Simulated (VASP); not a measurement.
# BPd (Pm-3m) in VASP: a series of runs

One crystal, BPd, is run at these levels: PBE; tasks: single point, relaxation of cell and atoms.

All numbers are computed with VASP 6.6.1; they aren't measurements. Logs are shortened: lines on timing, memory, paths and dates and some standing lists are left out, and cuts for length are marked.

## (1) Starting point

It takes space group Pm-3m (No. 221, cubic). Conventional cell: a = 2.775 Å, b = 2.775 Å, c = 2.775 Å, α = 90.00°, β = 90.00°, γ = 90.00°. Around B (site symmetry m-3m) lie 8 Pd at 2.40 Å. Pd (site symmetry m-3m) is surrounded by 8 B at 2.40 Å.

The cell was built by a generator and needn't be a form met in nature.

## (2) Single point, PBE

INCAR

```
  ALGO = Normal
  EDIFF = 1E-6
  ENCUT = 520
  GGA = PE
  ISIF = 2
  ISMEAR = 0
  LASPH = True
  LCHARG = False
  LREAL = False
  LWAVE = False
  NBANDS = 14
  NELM = 100
  PREC = Accurate
  SIGMA = 0.1
```

KPOINTS

```
k-points
0
Gamma
  20 20 20
```

POSCAR

```
BPd
1.0
    2.7746530556      0.0000000000      0.0000000000
    0.0000000000      2.7746530556      0.0000000000
    0.0000000000      0.0000000000      2.7746530556
B Pd
1 1
Direct
    0.5000000000      0.5000000000      0.5000000000
    0.0000000000      0.0000000000      0.0000000000
```

Potentials or basis: VASP PAW PBE potentials, release 64 (B, Pd).

The run is started by

```bash
> cat potpaw_PBE.64/B/POTCAR potpaw_PBE.64/Pd/POTCAR > POTCAR
> mpirun -np 1 vasp_std > vasp.out
```

OUTCAR:

```text
EDIFF = 1E-6
   ENCUT = 520
   GGA = PE
   ISIF = 2
   ISMEAR = 0
   LASPH = True
   LREAL = False
   NELM = 100
   PREC = Accurate

 ion  position               nearest neighbor table
   1  0.500  0.500  0.500-   2 2.40   2 2.40   2 2.40   2 2.40   2 2.40   2 2.40   2 2.40   2 2.40

   2  0.000  0.000  0.000-   1 2.40   1 2.40   1 2.40   1 2.40   1 2.40   1 2.40   1 2.40   1 2.40

  LATTYP: Found a simple cubic cell.
 ALAT       =     2.7746530556

  Lattice vectors:

 A1 = (   2.7746530556,   0.0000000000,   0.0000000000)
 A2 = (   0.0000000000,   2.7746530556,   0.0000000000)
 A3 = (   0.0000000000,   0.0000000000,   2.7746530556)

Analysis of symmetry for initial positions (statically):
=====================================================================
 Subroutine PRICEL returns:
 Original cell was already a primitive cell.

 Routine SETGRP: Setting up the symmetry group for a
 simple cubic supercell.

 Subroutine GETGRP returns: Found 48 space group operations
 (whereof 48 operations were pure point group operations)
 out of a pool of 48 trial point group operations.

The static configuration has the point symmetry O_h .

Analysis of symmetry for dynamics (positions and initial velocities):
=====================================================================
 Subroutine PRICEL returns:
 Original cell was already a primitive cell.

 Routine SETGRP: Setting up the symmetry group for a
 simple cubic supercell.

 Subroutine GETGRP returns: Found 48 space group operations
 (whereof 48 operations were pure point group operations)
 out of a pool of 48 trial point group operations.

The dynamic configuration has the point symmetry O_h .

 Subroutine INISYM returns: Found 48 space group operations
 (whereof 48 operations are pure point group operations),
 and found     1 'primitive' translations

----------------------------------------------------------------------------------------

                                     Primitive cell

  volume of cell :      21.3612

  direct lattice vectors                    reciprocal lattice vectors
     2.774653056  0.000000000  0.000000000     0.360405420  0.000000000  0.000000000
     0.000000000  2.774653056  0.000000000     0.000000000  0.360405420  0.000000000
     0.000000000  0.000000000  2.774653056     0.000000000  0.000000000  0.360405420

  length of vectors
     2.774653056  2.774653056  2.774653056     0.360405420  0.360405420  0.360405420

  position of ions in fractional coordinates (direct lattice)
[... 91 lines left out ...]
   NUPDOWN=      -1.0000    fix difference up-down
   EMIN   =  10.00;   EMAX   =-10.00  energy-range for DOS
   EFERMI =   0.00;   METHOD = LEGACY
   ISMEAR =     0;   SIGMA  =   0.10  broadening in eV -4-tet -1-fermi 0-gaus
   EFERMI_NEDOS =   21; number of points for ismear=-14 and -15
   IALGO  =     38    algorithm
   IMIX   =      4    mixing-type and parameters
     AMIX     =   0.40;   BMIX     =  1.00
     AMIX_MAG =   1.60;   BMIX_MAG =  1.00
  volume/ion in A,a.u.               =      10.68        72.08
  Fermi-wavevector in a.u.,A,eV,Ry     =   1.387333  2.621678 26.187021  1.924692
  Thomas-Fermi vector in A             =   2.511564
   LORBIT       =      0    0 simple, 1 ext, 2 COOP (PROOUT), +10 PAW based schemes
   GGA     = PE    functional components
   LHFCALC =     F    Hartree Fock is set to
   AEXX    =    0.0000 exact exchange contribution
   IVDW    =     0    specifies the selected vdW correction
   LEPSILON=     F    determine dielectric tensor
   LRPA    =     F    only Hartree local field effects (RPA)
 non-spin polarized calculation
 Gauss-broadening in eV      SIGMA  =   0.10
  energy-cutoff  :      520.00
  volume of cell :       21.36
 maximum number of plane-waves:       593
 NGX is ok and might be reduce to    24
   NGX = 11   NGY = 11   NGZ = 11

 number of electron      13.0000004 magnetization

 Free energy of the ion-electron system (eV)
  ---------------------------------------------------
  ext. energy  EPLUGINS =         0.00000000
  ---------------------------------------------------
  free energy    TOTEN  =       -10.85341358 eV

  energy without entropy =      -10.84801638  energy(sigma->0) =      -10.85071498

 E-fermi :  10.4872     XC(G=0): -13.0697

 val. band max:       10.4859291347   @ k =   0.2500   0.0000   0.0000
 cond. band min:      10.4873969909   @ k =   0.4500   0.4000   0.2000
 fundamental gap:      0.0014678562
 Fermi energy:        10.4871792219

 k-point     1 :       0.0000    0.0000    0.0000
  band No.  band energies     occupation
      1      -1.7962      2.00000
      2       4.6175      2.00000
      3       4.6175      2.00000
      4       8.0414      2.00000
      5       8.0414      2.00000
      6       8.0414      2.00000
      7      12.6381      0.00000
      8      12.6381      0.00000
      9      12.6381      0.00000
     10      21.5684      0.00000
     11      24.6689      0.00000
     12      24.6689      0.00000
     13      33.1487      0.00000
     14      33.1487      0.00000
[... 377 lines left out ...]
      1      -0.8581      2.00000
      2       4.7963      2.00000
      3       4.8949      2.00000
      4       6.9164      2.00000
      5       7.1857      2.00000
      6       7.9281      2.00000
      7      11.2477      0.00000
      8      13.4357      0.00000
      9      14.2167      0.00000
     10      22.2090      0.00000
     11      24.0157      0.00000
     12      26.1553      0.00000
     13      28.5467      0.00000
     14      29.6160      0.00000

 [... further k-points ...]

------------------------ aborting loop because EDIFF is reached ----------------------------------------

  FORCE on cell =-STRESS in cart. coord.  units (eV):
  Direction    XX          YY          ZZ          XY          YZ          ZX
  --------------------------------------------------------------------------------------
  -------------------------------------------------------------------------------------
  Total       -0.0115227     -0.0115227     -0.0115227     -0.0000000      0.0000000      0.0000000
  in kB       -0.8642482     -0.8642482     -0.8642482     -0.0000000      0.0000000      0.0000000
  external PRESSURE =      -0.8642482 kB  Pullay stress =       0.0000000 kB

 VOLUME and BASIS-vectors are now :
 -----------------------------------------------------------------------------
  energy-cutoff  :      520.00
  volume of cell :       21.36
      direct lattice vectors                 reciprocal lattice vectors
     2.774653056  0.000000000  0.000000000     0.360405420  0.000000000  0.000000000
     0.000000000  2.774653056  0.000000000     0.000000000  0.360405420  0.000000000
     0.000000000  0.000000000  2.774653056     0.000000000  0.000000000  0.360405420

 POSITION                                       TOTAL-FORCE (eV/Angst)
 -----------------------------------------------------------------------------------
      1.38733      1.38733      1.38733         0.000000      0.000000      0.000000
      0.00000      0.00000      0.00000         0.000000      0.000000      0.000000
 -----------------------------------------------------------------------------------
    total drift:                                0.000000      0.000000      0.000000

  FREE ENERGIE OF THE ION-ELECTRON SYSTEM (eV)
  ---------------------------------------------------
  free  energy   TOTEN  =       -10.8534135837 eV

  energy  without entropy=      -10.8480163794  energy(sigma->0) =      -10.85071498
```

OSZICAR:

```text
N       E                     dE             d eps       ncg     rms          rms(c)
DAV:   1     0.519189037909E+02    0.51919E+02   -0.59296E+03  8024   0.826E+02
DAV:   2    -0.105277058786E+02   -0.62447E+02   -0.58430E+02 10126   0.191E+02
DAV:   3    -0.116917456481E+02   -0.11640E+01   -0.11571E+01  9724   0.258E+01
DAV:   4    -0.116980750022E+02   -0.63294E-02   -0.63288E-02  9562   0.214E+00
DAV:   5    -0.116981583500E+02   -0.83348E-04   -0.83347E-04  9916   0.225E-01    0.134E+01
DAV:   6    -0.111783583207E+02    0.51980E+00   -0.91691E+00  9526   0.216E+01    0.784E+00
DAV:   7    -0.108709045441E+02    0.30745E+00   -0.12470E+00  9256   0.892E+00    0.446E+00
DAV:   8    -0.108586087487E+02    0.12296E-01   -0.37398E-02  9352   0.140E+00    0.744E-01
DAV:   9    -0.108534519205E+02    0.51568E-02   -0.19344E-02  9232   0.107E+00    0.115E-01
DAV:  10    -0.108534335116E+02    0.18409E-04   -0.32997E-04 10006   0.133E-01    0.311E-02
DAV:  11    -0.108534169617E+02    0.16550E-04   -0.15960E-04  9652   0.893E-02    0.150E-02
DAV:  12    -0.108534137567E+02    0.32050E-05   -0.10533E-05  9538   0.233E-02    0.346E-03
DAV:  13    -0.108534135837E+02    0.17299E-06   -0.36073E-07  4688   0.426E-03
   1 F= -.10853414E+02 E0= -.10850715E+02  d E =-.539720E-02
```

Run time: 23 s. Hardware: 1 thread of Intel Xeon 6975P-C (Granite Rapids), shared host; peak memory 0.21 GiB.

What came out:

* Free energy: -10.8534 eV
* Pressure: -0.1 GPa
* Band gap on the k mesh: none (metal or under the smearing width)

## (3) Relaxation of cell and atoms, PBE

This run uses another cell than the first one, of 10.70 Å³/atom, 1.002 times its volume.

INCAR

```
SYSTEM = BPd
ALGO = Normal
EDIFF = 1E-6
EDIFFG = -0.01
ENCUT = 600
GGA = PE
IBRION = 2
ISIF = 3
ISMEAR = 0
LASPH = .True.
LCHARG = .False.
LREAL = .False.
LWAVE = .False.
NELM = 100
NSW = 100
PREC = Accurate
SIGMA = 0.1
```

KPOINTS

```
k-points
0
Gamma
  20 20 20
  0 0 0
```

POSCAR

```
BPd
1.0
    2.7765486295      0.0000000000      0.0000000000
    0.0000000000      2.7765486295      0.0000000000
    0.0000000000      0.0000000000      2.7765486295
B Pd
1 1
Direct
    0.5000000000      0.5000000000      0.5000000000
    0.0000000000      0.0000000000      0.0000000000
```

Potentials or basis: VASP PAW PBE potentials, release 64 (B, Pd).

The run is started by

```bash
> cat potpaw_PBE.64/B/POTCAR potpaw_PBE.64/Pd/POTCAR > POTCAR
> mpirun -np 1 vasp_std > vasp.out
```

It took 33 s on 1 thread of Intel Xeon 6975P-C (Granite Rapids), shared host; peak memory 0.22 GiB.

The run converged. Its results:

- Free energy: -10.8543 eV
- Relaxed volume: 10.67 Å³/atom
- Relaxed cell: a = 2.774 Å, b = 2.774 Å, c = 2.774 Å, α = 90.00°, β = 90.00°, γ = 90.00°
- Space group after relaxing (to 0.05 Å): Pm-3m (No. 221)
- Energy gained by relaxing: 0.1 meV/atom
- Ionic steps: 3
- Pressure after relaxing: 0.0 GPa
- Band gap on the k mesh: none (metal or under the smearing width)

The path:
| step | energy change (eV) | largest force (eV/Å) | pressure (GPa) | volume (Å³) |
| --- | --- | --- | --- | --- |
| 1 | 0.0000 | 0.0000 | -0.57 | 21.41 |
| 2 | 0.0000 | 0.0000 | 0.68 | 21.29 |
| 3 | -0.0001 | 0.0000 | -0.01 | 21.35 |

Final structure:
```
B Pd
1.0
     2.77412    0.00000    0.00000
     0.00000    2.77412    0.00000
     0.00000    0.00000    2.77412
B Pd
1 1
Direct
  0.50000 0.50000 0.50000
  0.00000 0.00000 0.00000
```

Levels at points of the mesh, in eV from the Fermi level:
| k point | band 3 | band 4 | band 5 | band 6 | band 7 | band 8 | band 9 | band 10 |
| --- | --- | --- | --- | --- | --- | --- | --- | --- |
| (0.00, 0.00, 0.00) | -5.87 | -2.45 | -2.45 | -2.45 | 2.15 | 2.15 | 2.15 | 11.09 |
| (0.50, 0.00, 0.00) | -5.34 | -4.42 | -4.42 | -2.29 | -0.47 | 6.06 | 6.06 | 11.05 |
| (0.50, 0.50, 0.00) | -3.74 | -3.74 | -3.54 | -3.54 | -1.29 | 1.89 | 4.28 | 5.68 |
| (0.50, 0.50, 0.50) | -7.40 | -2.37 | -1.21 | -1.21 | 4.48 | 4.48 | 4.48 | 5.62 |

(Part 1 of 2 ends here.)
